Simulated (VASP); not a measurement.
Input:

```
EuS
1.0
    0.00000     2.91106     2.91106
    2.91106     0.00000     2.91106
    2.91106     2.91106     0.00000
Eu S
1 1
Direct
  0.00000   0.00000   0.00000
  0.50000   0.50000   0.50000
```

Computed with optB86b-vdW, VASP's PBE PAW potentials (set 64) (plane waves; VASP). Numerical set-up: 520 eV cut-off, Gaussian smearing of 0.050 eV, potentials Eu_2 S.

The 4f electrons are frozen in the core of the lanthanide potential, so 4f levels, which can set the real gap, and their magnetism are missing.

Question: What does the run give for the band gap (along the path) with the smallest direct gap where there is one?

Answer: 
| Property | Result |
|---|---|
| band gap (along the path) | 1.90 eV |
| smallest direct gap (along the path) | 2.32 eV |

The absolute energy has meaning only against runs of the same code, potentials and settings.

The compound is EuS in the rock salt structure. It was relaxed first, which changed the volume by -7 %.
